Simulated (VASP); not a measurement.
# LiMg3 (Pm-3m) in VASP: a series of runs

The runs below take LiMg3 through single point, relaxation of cell and atoms, with PBEsol.

Everything below comes from runs of VASP 6.6.1. Logs are shortened: lines on timing, memory, paths and dates and some standing lists are left out, and cuts for length are marked.

## (1) The cell of the first run

It takes space group Pm-3m (No. 221, cubic). Conventional cell: a = 4.410 Å, b = 4.410 Å, c = 4.410 Å, α = 90.00°, β = 90.00°, γ = 90.00°. Li (site symmetry m-3m) has 12 Mg at 3.12 Å within 4.1 Å. Mg (site symmetry 4/mmm) has 4 Li at 3.12 Å and 8 Mg at 3.12 Å within 4.1 Å.

## (2) Single point, PBEsol

INCAR reads:

```
SYSTEM = LiMg3
PREC = Accurate
ENCUT = 750
EDIFF = 1E-6
ISMEAR = 1
SIGMA = 0.05
LREAL = .FALSE.
LASPH = .TRUE.
NELM = 120
ALGO = Normal
ISIF = 2
LWAVE = .FALSE.
LCHARG = .FALSE.
GGA = PS
NBANDS = 12
GGA_COMPAT = .FALSE.
```

KPOINTS reads:

```
Automatic mesh
0
G
  5 5 5
  0 0 0
```

POSCAR reads:

```
LiMg3
1.0
    4.4100000000      0.0000000000      0.0000000000
    0.0000000000      4.4100000000      0.0000000000
    0.0000000000      0.0000000000      4.4100000000
Li Mg
1 3
Direct
    0.0000000000      0.0000000000      0.0000000000
    0.0000000000      0.5000000000      0.5000000000
    0.5000000000      0.0000000000      0.5000000000
    0.5000000000      0.5000000000      0.0000000000
```

Potentials or basis: VASP PAW PBE potentials, release 64 (Li_sv, Mg).

On the command line:

```sh
cat potpaw_PBE.64/Li_sv/POTCAR potpaw_PBE.64/Mg/POTCAR > POTCAR
mpirun -np 1 vasp_std > vasp.out
```

OUTCAR:

```text
SYSTEM = LiMg3
   PREC = Accurate
   ENCUT = 750
   EDIFF = 1E-6
   ISMEAR = 1
   LREAL = .FALSE.
   LASPH = .TRUE.
   NELM = 120
   ISIF = 2
   GGA = PS

 ion  position               nearest neighbor table
   1  0.000  0.000  0.000-   2 3.12   3 3.12   4 3.12   2 3.12   3 3.12   2 3.12   4 3.12   2 3.12
                             3 3.12   4 3.12   3 3.12   4 3.12
   2  0.000  0.500  0.500-   1 3.12   3 3.12   4 3.12   1 3.12   4 3.12   1 3.12   3 3.12   1 3.12
                             3 3.12   4 3.12   4 3.12   3 3.12
   3  0.500  0.000  0.500-   1 3.12   2 3.12   4 3.12   1 3.12   4 3.12   2 3.12   4 3.12   4 3.12
                             1 3.12   2 3.12   1 3.12   2 3.12
   4  0.500  0.500  0.000-   1 3.12   2 3.12   3 3.12   2 3.12   3 3.12   1 3.12   3 3.12   3 3.12
                             1 3.12   2 3.12   2 3.12   1 3.12

  LATTYP: Found a simple cubic cell.
 ALAT       =     4.4100000000

  Lattice vectors:

 A1 = (   4.4100000000,   0.0000000000,   0.0000000000)
 A2 = (   0.0000000000,   4.4100000000,   0.0000000000)
 A3 = (   0.0000000000,   0.0000000000,   4.4100000000)

Analysis of symmetry for initial positions (statically):
=====================================================================
 Subroutine PRICEL returns:
 Original cell was already a primitive cell.

 Routine SETGRP: Setting up the symmetry group for a
 simple cubic supercell.

 Subroutine GETGRP returns: Found 48 space group operations
 (whereof 48 operations were pure point group operations)
 out of a pool of 48 trial point group operations.

The static configuration has the point symmetry O_h .

Analysis of symmetry for dynamics (positions and initial velocities):
=====================================================================
 Subroutine PRICEL returns:
 Original cell was already a primitive cell.

 Routine SETGRP: Setting up the symmetry group for a
 simple cubic supercell.

 Subroutine GETGRP returns: Found 48 space group operations
 (whereof 48 operations were pure point group operations)
 out of a pool of 48 trial point group operations.

The dynamic configuration has the point symmetry O_h .

 Subroutine INISYM returns: Found 48 space group operations
 (whereof 48 operations are pure point group operations),
 and found     1 'primitive' translations

----------------------------------------------------------------------------------------

                                     Primitive cell

  volume of cell :      85.7661

  direct lattice vectors                    reciprocal lattice vectors
     4.410000000  0.000000000  0.000000000     0.226757370  0.000000000  0.000000000
     0.000000000  4.410000000  0.000000000     0.000000000  0.226757370  0.000000000
     0.000000000  0.000000000  4.410000000     0.000000000  0.000000000  0.226757370

  length of vectors
     4.410000000  4.410000000  4.410000000     0.226757370  0.226757370  0.226757370

  position of ions in fractional coordinates (direct lattice)
     0.000000000  0.000000000  0.000000000
     0.000000000  0.500000000  0.500000000
     0.500000000  0.000000000  0.500000000
     0.500000000  0.500000000  0.000000000

  ion indices of the primitive-cell ions
   primitive index   ion index
                 1           1
                 2           2
                 3           3
                 4           4

----------------------------------------------------------------------------------------

 KPOINTS: Automatic mesh

Automatic generation of k-mesh.
 Grid dimensions read from file:
 generate k-points for:    5    5    5

 Generating k-lattice:

  Cartesian coordinates                     Fractional coordinates (reciprocal lattice)
     0.045351474  0.000000000  0.000000000     0.200000000  0.000000000  0.000000000
     0.000000000  0.045351474  0.000000000     0.000000000  0.200000000  0.000000000
     0.000000000  0.000000000  0.045351474     0.000000000  0.000000000  0.200000000

  Length of vectors
     0.045351474  0.045351474  0.045351474

  Shift w.r.t. Gamma in fractional coordinates (k-lattice)
     0.000000000  0.000000000  0.000000000

 Subroutine IBZKPT returns following result:
 ===========================================

 Found     10 irreducible k-points:

 Following reciprocal coordinates:
            Coordinates               Weight
  0.000000  0.000000  0.000000      1.000000
  0.200000  0.000000  0.000000      6.000000
  0.400000  0.000000  0.000000      6.000000
  0.200000  0.200000  0.000000     12.000000
  0.400000  0.200000  0.000000     24.000000
  0.400000  0.400000  0.000000     12.000000
  0.200000  0.200000  0.200000      8.000000
  0.400000  0.200000  0.200000     24.000000
  0.400000  0.400000  0.200000     24.000000
  0.400000  0.400000  0.400000      8.000000
   k-points           NKPTS =     10   k-points in BZ     NKDIM =     10   number of bands    NBANDS=     12
   number of dos      NEDOS =    301   number of ions     NIONS =      4
   total plane-waves  NPLWV =  64000
   dimension x,y,z NGX =    40 NGY =   40 NGZ =   40
   dimension x,y,z NGXF=    80 NGYF=   80 NGZF=   80
   ions per type =               1   3
   NGX,Y,Z   is equivalent  to a cutoff of  15.08, 15.08, 15.08 a.u.
   NGXF,Y,Z  is equivalent  to a cutoff of  30.16, 30.16, 30.16 a.u.
 SYSTEM =  LiMg3
   PREC   = accura    normal or accurate (medium, high low for compatibility)
   ISTART =      0    job   : 0-new  1-cont  2-samecut
   ICHARG =      2    charge: 1-file 2-atom 10-const
   ISPIN  =      1    spin polarized calculation?
   LNONCOLLINEAR =      F non collinear calculations
   LSORBIT =      F    spin-orbit coupling
   LASPH  =      T    aspherical Exc in radial PAW
   ENCUT  =  750.0 eV  55.12 Ry    7.42 a.u.   9.85  9.85  9.85*2*pi/ulx,y,z
   NELM   =    120;   NELMIN=  2; NELMDL= -5     # of ELM steps
   EDIFF  = 0.1E-05   stopping-criterion for ELM
   LREAL  =      F    real-space projection
   EDIFFG = 0.1E-04   stopping-criterion for IOM
   NSW    =      0    number of steps for IOM
   IBRION =     -1    ionic relax: 0-MD 1-quasi-New 2-CG
   NFREE  =      0    steps in history (QN), initial steepest desc. (CG)
   ISIF   =      2    stress and relaxation
   ISYM   =      2    0-nonsym 1-usesym 2-fastsym
   POTIM  = 0.5000    time-step for ionic-motion
   TEBEG  =    0.0;   TEEND  =   0.0 temperature during run
   PSTRESS=    0.0 pullay stress
   NELECT =       9.0000    total number of electrons
   NUPDOWN=      -1.0000    fix difference up-down
   EMIN   =  10.00;   EMAX   =-10.00  energy-range for DOS
   EFERMI =   0.00;   METHOD = LEGACY
   ISMEAR =     1;   SIGMA  =   0.05  broadening in eV -4-tet -1-fermi 0-gaus
   EFERMI_NEDOS =   21; number of points for ismear=-14 and -15
   IALGO  =     38    algorithm
   IMIX   =      4    mixing-type and parameters
     AMIX     =   0.40;   BMIX     =  1.00
     AMIX_MAG =   1.60;   BMIX_MAG =  1.00
  volume/ion in A,a.u.               =      21.44       144.69
  Fermi-wavevector in a.u.,A,eV,Ry     =   0.772177  1.459204  8.112581  0.596258
  Thomas-Fermi vector in A             =   1.873753
   LORBIT       =      0    0 simple, 1 ext, 2 COOP (PROOUT), +10 PAW based schemes
   GGA     = PS    functional components
   LHFCALC =     F    Hartree Fock is set to
   AEXX    =    0.0000 exact exchange contribution
   IVDW    =     0    specifies the selected vdW correction
   LEPSILON=     F    determine dielectric tensor
   LRPA    =     F    only Hartree local field effects (RPA)
 non-spin polarized calculation
 Methfessel and Paxton  Order N= 1 SIGMA  =   0.05
  energy-cutoff  :      750.00
  volume of cell :       85.77
 maximum number of plane-waves:      4016
 NGX is ok and might be reduce to    40
   NGX = 19   NGY = 19   NGZ = 19

 number of electron       8.9999997 magnetization

 Free energy of the ion-electron system (eV)
  ---------------------------------------------------
  ext. energy  EPLUGINS =         0.00000000
  ---------------------------------------------------
  free energy    TOTEN  =        -7.29295553 eV

  energy without entropy =       -7.29301442  energy(sigma->0) =       -7.29297516

 E-fermi :   2.1657     XC(G=0):  -8.3284

 val. band max:        1.8906877637   @ k =   0.4000   0.2000   0.2000
 cond. band min:       2.2020142194   @ k =   0.4000   0.4000   0.4000
 fundamental gap:      0.3113264557
 Fermi energy:         2.1656946712

 k-point     1 :       0.0000    0.0000    0.0000
  band No.  band energies     occupation
      1     -43.3790      2.00000
      2      -4.1565      2.00000
      3       2.4802     -0.00000
      4       2.4802     -0.00000
      5       2.4802     -0.00000
      6       3.7755      0.00000
      7       3.7755      0.00000
      8       4.3509      0.00000
      9       9.3323      0.00000
     10       9.3323      0.00000
     11       9.3323      0.00000
     12       9.6562      0.00000

 k-point     2 :       0.2000    0.0000    0.0000
  band No.  band energies     occupation
      1     -43.3789      2.00000
      2      -3.8683      2.00000
      3       0.5467      2.00000
      4       2.7620     -0.00000
      5       2.7620     -0.00000
      6       4.0629      0.00000
      7       4.3002      0.00000
      8       6.4082      0.00000
      9       7.0074      0.00000
     10       7.0074      0.00000
     11       8.6174      0.00000
     12       8.9731      0.00000
[... 91 lines left out ...]
 k-point     9 :       0.4000    0.4000    0.2000
  band No.  band energies     occupation
      1     -43.3788      2.00000
      2      -1.6109      2.00000
      3      -0.2160      2.00000
      4       0.1248      2.00000
      5       1.4360      2.00000
      6       2.9455     -0.00000
      7       4.2277      0.00000
      8       4.5152      0.00000
      9       5.8600      0.00000
     10       8.7691      0.00000
     11       9.9414      0.00000
     12      10.2083      0.00000

 k-point    10 :       0.4000    0.4000    0.4000
  band No.  band energies     occupation
      1     -43.3788      2.00000
      2      -0.7555      2.00000
      3       0.6759      2.00000
      4       0.6759      2.00000
      5       0.8017      2.00000
      6       2.2020      0.06250
      7       2.2020      0.06250
      8       2.9708     -0.00000
      9       4.2929      0.00000
     10      12.0798      0.00000
     11      12.1983      0.00000
     12      12.1983      0.00000

------------------------ aborting loop because EDIFF is reached ----------------------------------------

  FORCE on cell =-STRESS in cart. coord.  units (eV):
  Direction    XX          YY          ZZ          XY          YZ          ZX
  --------------------------------------------------------------------------------------
  -------------------------------------------------------------------------------------
  Total       -0.0464058     -0.0464058     -0.0464058      0.0000000      0.0000000      0.0000000
  in kB       -0.8668959     -0.8668959     -0.8668959      0.0000000      0.0000000      0.0000000
  external PRESSURE =      -0.8668959 kB  Pullay stress =       0.0000000 kB

 VOLUME and BASIS-vectors are now :
 -----------------------------------------------------------------------------
  energy-cutoff  :      750.00
  volume of cell :       85.77
      direct lattice vectors                 reciprocal lattice vectors
     4.410000000  0.000000000  0.000000000     0.226757370  0.000000000  0.000000000
     0.000000000  4.410000000  0.000000000     0.000000000  0.226757370  0.000000000
     0.000000000  0.000000000  4.410000000     0.000000000  0.000000000  0.226757370

 POSITION                                       TOTAL-FORCE (eV/Angst)
 -----------------------------------------------------------------------------------
      0.00000      0.00000      0.00000         0.000000      0.000000      0.000000
      0.00000      2.20500      2.20500         0.000000      0.000000      0.000000
      2.20500      0.00000      2.20500         0.000000      0.000000      0.000000
      2.20500      2.20500      0.00000         0.000000      0.000000      0.000000
 -----------------------------------------------------------------------------------
    total drift:                               -0.000000     -0.000000      0.000000

  FREE ENERGIE OF THE ION-ELECTRON SYSTEM (eV)
  ---------------------------------------------------
  free  energy   TOTEN  =        -7.2929555328 eV

  energy  without entropy=       -7.2930144240  energy(sigma->0) =       -7.29297516
```

It took 26 s on 1 thread of Intel Xeon 8481C, shared host; peak memory 0.24 GiB.

Results:

- Free energy: -7.2930 eV
- Pressure: -0.1 GPa
- Band gap on the k mesh: zero (an odd number of electrons rules out a gap without spin polarisation)

Caveat: the PAW data sets were made with another functional, which shifts forces and pressure a little.

## (3) Relaxation of cell and atoms, PBEsol

INCAR reads:

```
SYSTEM = LiMg3
PREC     = Accurate       ! precision mode
ENCUT    = 750            ! plane-wave cutoff, eV
EDIFF    = 1E-7           ! SCF threshold, eV
ISMEAR   = 1              ! smearing method
SIGMA    = 0.05           ! smearing width, eV
LREAL    = .False.        ! projectors in reciprocal space
LASPH    = .True.         ! aspherical terms in the spheres
NELM     = 120            ! most SCF steps
ALGO     = Normal         ! electronic algorithm
ISIF     = 3              ! what is computed and relaxed
LWAVE    = .False.        ! write WAVECAR
LCHARG   = .False.        ! write CHGCAR
GGA      = PS             ! functional
IBRION   = 2              ! ionic algorithm
NSW      = 80             ! ionic steps
EDIFFG   = -0.01          ! ionic threshold
GGA_COMPAT= .False.      
NELMIN   = 4
```

KPOINTS reads:

```
regular mesh
0
Gamma
  5 5 5
  0 0 0
```

POSCAR is that of step 2.

Potentials or basis: VASP PAW PBE potentials, release 64 (Li_sv, Mg).

On the command line:

```sh
cat potpaw_PBE.64/Li_sv/POTCAR potpaw_PBE.64/Mg/POTCAR > POTCAR
mpirun -np 1 vasp_std > vasp.out
```

Run time: 21 s. Hardware: 1 thread of Intel Xeon 8481C, shared host; peak memory 0.24 GiB.

It converged, with:

| Property | Result |
| --- | --- |
| Free energy | -7.2930 eV |
| Relaxed volume | 21.41 Å³/atom |
| Relaxed cell | a = 4.408 Å, b = 4.408 Å, c = 4.408 Å, α = 90.00°, β = 90.00°, γ = 90.00° |
| Space group after relaxing (to 0.1 Å) | Pm-3m (No. 221) |
| Energy gained by relaxing | 0.0 meV/atom |
| Ionic steps | 2 |
| Pressure after relaxing | 0.0 GPa |
| Band gap on the k mesh | zero (an odd number of electrons rules out a gap without spin polarisation) |

Final structure:
```
CELL_PARAMETERS angstrom
4.40762 0.00000 0.00000
0.00000 4.40762 0.00000
0.00000 0.00000 4.40762
ATOMIC_POSITIONS crystal
Li 0.00000 0.00000 0.00000
Mg 0.00000 0.50000 0.50000
Mg 0.50000 0.00000 0.50000
Mg 0.50000 0.50000 0.00000
```

Levels at points of the mesh, in eV from the Fermi level:
```
           k point  band 1  band 2  band 3  band 4  band 5  band 6  band 7  band 8
(0.00, 0.00, 0.00)  -45.54   -6.33    0.31    0.31    0.31    1.61    1.61    2.18
```

Caveat: the PAW data sets were made with another functional, which shifts forces and pressure a little.

## (4) Relaxation of cell and atoms, PBEsol

This run uses another cell than the first one, of 27.82 Å³/atom.

INCAR is that of step 3.

KPOINTS is that of step 3.

POSCAR reads:

```
LiMg3
1.0
    4.8100000000      0.0000000000      0.0000000000
    0.0000000000      4.8100000000      0.0000000000
    0.0000000000      0.0000000000      4.8100000000
Li Mg
1 3
Direct
    0.0000000000      0.0000000000      0.0000000000
    0.5000000000      0.0000000000      0.0000000000
    0.0000000000      0.0000000000      0.5000000000
    0.0000000000      0.5000000000      0.0000000000
```

On the command line:

```sh
cat potpaw_PBE.64/Li_sv/POTCAR potpaw_PBE.64/Mg/POTCAR > POTCAR
mpirun -np 1 vasp_std > vasp.out
```

Wall time 62 s (1 thread of Intel Xeon 8481C, shared host); peak memory 0.34 GiB.

It converged, with:

```
Free energy                           : -4.7726 eV
Relaxed volume                        : 33.27 Å³/atom
Relaxed cell                          : a = 5.105 Å, b = 5.105 Å, c = 5.105 Å, α = 90.00°, β = 90.00°, γ = 90.00°
Space group after relaxing (to 0.1 Å) : Pm-3m (No. 221)
Energy gained by relaxing             : 50.6 meV/atom
Ionic steps                           : 4
Pressure after relaxing               : 0.0 GPa
Band gap on the k mesh                : zero (an odd number of electrons rules out a gap without spin polarisation)
```

Step by step:
| step | energy change (eV) | largest force (eV/Å) | pressure (GPa) | volume (Å³) |
| --- | --- | --- | --- | --- |
| 1 | 0.0000 | 0.0000 | 3.35 | 111.28 |
| 2 | -0.1453 | 0.0000 | 1.58 | 120.93 |
| 3 | -0.2015 | 0.0000 | 0.16 | 131.69 |
| 4 | -0.2022 | 0.0000 | 0.02 | 133.08 |

Final structure:
```
Li Mg
1.0
     5.10543    0.00000    0.00000
     0.00000    5.10543    0.00000
     0.00000    0.00000    5.10543
Li Mg
1 3
Direct
  0.00000 0.00000 0.00000
  0.50000 0.00000 0.00000
  0.00000 0.00000 0.50000
  0.00000 0.50000 0.00000
```

Levels at points of the mesh, in eV from the Fermi level:
| k point | band 1 | band 2 | band 3 | band 4 | band 5 | band 6 | band 7 | band 8 |
| --- | --- | --- | --- | --- | --- | --- | --- | --- |
| (0.00, 0.00, 0.00) | -45.15 | -4.80 | -0.09 | -0.09 | -0.09 | 0.87 | 0.87 | 2.83 |

Caveat: the volume moved by over 15 % at a fixed basis, so the end points are rough; the PAW data sets were made with another functional, which shifts forces and pressure a little.

## (5) Summary

| task | cell | gap on the mesh (eV) | pressure (GPa) | relaxed volume (Å³/atom) |
| --- | --- | --- | --- | --- |
| single point | a = 4.410 Å, 4 atoms, atomic positions A | none | -0.1 | - |
| relaxation of cell and atoms | relaxed from a = 4.410 Å, 4 atoms, atomic positions A | none | 0.0 | 21.41 |
| relaxation of cell and atoms | relaxed from a = 4.810 Å, 4 atoms, atomic positions B | none | 0.0 | 33.27 |

Alike in all rows: level PBEsol; potentials or basis VASP PAW PBE potentials, release 64 (Li_sv, Mg); no spin polarisation; k mesh 5 × 5 × 5; cutoff (eV) 750; smearing methfessel-paxton 0.05 eV.

Caveats: the PAW data sets were made with another functional, which shifts forces and pressure a little; the volume moved by over 15 % at a fixed basis, so the end points are rough (at least some runs).

Absolute energies hang on the potentials; compare differences alone.

The gap in the log of VASP goes by the Fermi energy; the results here count the filled bands.